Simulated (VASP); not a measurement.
OSZICAR of a VASP run on MnAs (NiAs type):

OSZICAR:
```
       N       E                     dE             d eps       ncg     rms          rms(c)
DAV:   1     0.352489712039E+03    0.35249E+03   -0.19695E+04  3888   0.153E+03
DAV:   2    -0.111851924338E+02   -0.36367E+03   -0.34959E+03  3764   0.430E+02
DAV:   3    -0.316312126332E+02   -0.20446E+02   -0.19848E+02  4268   0.109E+02
DAV:   4    -0.320717700795E+02   -0.44056E+00   -0.43844E+00  4130   0.153E+01
DAV:   5    -0.320771019740E+02   -0.53319E-02   -0.53303E-02  4174   0.194E+00    0.211E+01
DAV:   6    -0.324916937239E+02   -0.41459E+00   -0.34384E+01  3934   0.624E+01    0.190E+01
DAV:   7    -0.295068275663E+02    0.29849E+01   -0.14501E+01  3892   0.432E+01    0.567E+00
DAV:   8    -0.294867940408E+02    0.20034E-01   -0.86084E-01  3994   0.567E+00    0.254E+00
DAV:   9    -0.294676425331E+02    0.19152E-01   -0.89436E-02  4014   0.288E+00    0.883E-01
DAV:  10    -0.294676006346E+02    0.41898E-04   -0.80970E-03  3970   0.729E-01    0.344E-01
DAV:  11    -0.294677143885E+02   -0.11375E-03   -0.10015E-03  4166   0.297E-01    0.116E-01
DAV:  12    -0.294677102892E+02    0.40993E-05   -0.21107E-04  4184   0.136E-01    0.438E-02
DAV:  13    -0.294677144251E+02   -0.41359E-05   -0.24003E-05  4086   0.326E-02    0.147E-02
DAV:  14    -0.294677179539E+02   -0.35288E-05   -0.30113E-06  3642   0.124E-02    0.639E-03
DAV:  15    -0.294677182657E+02   -0.31184E-06   -0.74202E-07  2160   0.632E-03
   1 F= -.29467718E+02 E0= -.29467820E+02  d E =-.294677E+02  mag=     4.7820
       N       E                     dE             d eps       ncg     rms          rms(c)
DAV:   1    -0.296156088222E+02   -0.14789E+00   -0.18393E+00  3910   0.160E+01    0.369E+00
DAV:   2    -0.296254384508E+02   -0.98296E-02   -0.14592E+00  3938   0.143E+01    0.403E+00
DAV:   3    -0.294736969765E+02    0.15174E+00   -0.39900E-01  3900   0.774E+00    0.630E-01
DAV:   4    -0.294713485807E+02    0.23484E-02   -0.20754E-02  3828   0.664E-01    0.383E-01
DAV:   5    -0.294699366534E+02    0.14119E-02   -0.49198E-03  4152   0.693E-01    0.103E-01
DAV:   6    -0.294699176226E+02    0.19031E-04   -0.20041E-04  3876   0.140E-01    0.552E-02
DAV:   7    -0.294699055335E+02    0.12089E-04   -0.21451E-05  4184   0.406E-02    0.210E-02
DAV:   8    -0.294699062993E+02   -0.76578E-06   -0.18529E-06  3260   0.115E-02
   2 F= -.29469906E+02 E0= -.29470611E+02  d E =-.218803E-02  mag=     4.6741
       N       E                     dE             d eps       ncg     rms          rms(c)
DAV:   1    -0.294798858431E+02   -0.99803E-02   -0.12076E-01  3918   0.414E+00    0.953E-01
DAV:   2    -0.294814275588E+02   -0.15417E-02   -0.10213E-01  3946   0.380E+00    0.107E+00
DAV:   3    -0.294704574584E+02    0.10970E-01   -0.26729E-02  3910   0.199E+00    0.146E-01
DAV:   4    -0.294702967867E+02    0.16067E-03   -0.13015E-03  3866   0.174E-01    0.101E-01
DAV:   5    -0.294702045077E+02    0.92279E-04   -0.32446E-04  4178   0.174E-01    0.268E-02
DAV:   6    -0.294702033380E+02    0.11697E-05   -0.11341E-05  3854   0.263E-02    0.147E-02
DAV:   7    -0.294702041540E+02   -0.81603E-06   -0.23647E-06  3420   0.125E-02
   3 F= -.29470204E+02 E0= -.29470839E+02  d E =-.248589E-02  mag=     4.6957
       N       E                     dE             d eps       ncg     rms          rms(c)
DAV:   1    -0.294733527146E+02   -0.31494E-02   -0.65848E-02  3882   0.211E+00    0.444E-01
DAV:   2    -0.294721061307E+02    0.12466E-02   -0.12165E-02  4028   0.128E+00    0.386E-01
DAV:   3    -0.294708241572E+02    0.12820E-02   -0.40126E-03  3914   0.779E-01    0.139E-01
DAV:   4    -0.294706333889E+02    0.19077E-03   -0.49214E-04  3998   0.144E-01    0.548E-02
DAV:   5    -0.294706221611E+02    0.11228E-04   -0.49833E-05  3988   0.660E-02    0.186E-02
DAV:   6    -0.294706213355E+02    0.82557E-06   -0.61853E-06  3556   0.202E-02
   4 F= -.29470621E+02 E0= -.29471254E+02  d E =-.417181E-03  mag=     4.7058
       N       E                     dE             d eps       ncg     rms          rms(c)
DAV:   1    -0.294805676633E+02   -0.99455E-02   -0.23474E-01  3878   0.399E+00    0.838E-01
DAV:   2    -0.294762181765E+02    0.43495E-02   -0.43569E-02  4032   0.243E+00    0.729E-01
DAV:   3    -0.294715813690E+02    0.46368E-02   -0.14307E-02  3912   0.147E+00    0.261E-01
DAV:   4    -0.294708929533E+02    0.68842E-03   -0.17534E-03  3984   0.270E-01    0.103E-01
DAV:   5    -0.294708513601E+02    0.41593E-04   -0.17961E-04  3976   0.126E-01    0.331E-02
DAV:   6    -0.294708472984E+02    0.40618E-05   -0.21298E-05  4018   0.369E-02    0.157E-02
DAV:   7    -0.294708485966E+02   -0.12983E-05   -0.18971E-06  3176   0.108E-02    0.688E-03
DAV:   8    -0.294708491522E+02   -0.55551E-06   -0.32104E-07  1930   0.533E-03
   5 F= -.29470849E+02 E0= -.29471457E+02  d E =-.644998E-03  mag=     4.7283
```

Problem. Which electronic solver shows in the log?

Solution. It is blocked Davidson (ALGO = Normal, or the opening steps of other solvers). The INCAR had ALGO = Normal.

Problem. How was spin treated?

Solution. Collinear spin (ISPIN = 2): the summary line carries one mag value, 4.73 μB in the cell.

Problem. Can the final energy be trusted as converged?

Solution. The calculation finished and met its thresholds. It stopped with EDIFF = 1E-6, NELM = 100, NSW = 60 and EDIFFG = -0.02 after 5 ionic steps (AM05 GGA, plane waves, VASP's PBE PAW potentials (set 64)). The moments were started parallel, and other spin orders were not tried in this run.

The compound is MnAs in the NiAs type structure. This run relaxes it. Symmetry was kept, so distortions that lower it aren't found. The start is the result of an earlier pass.
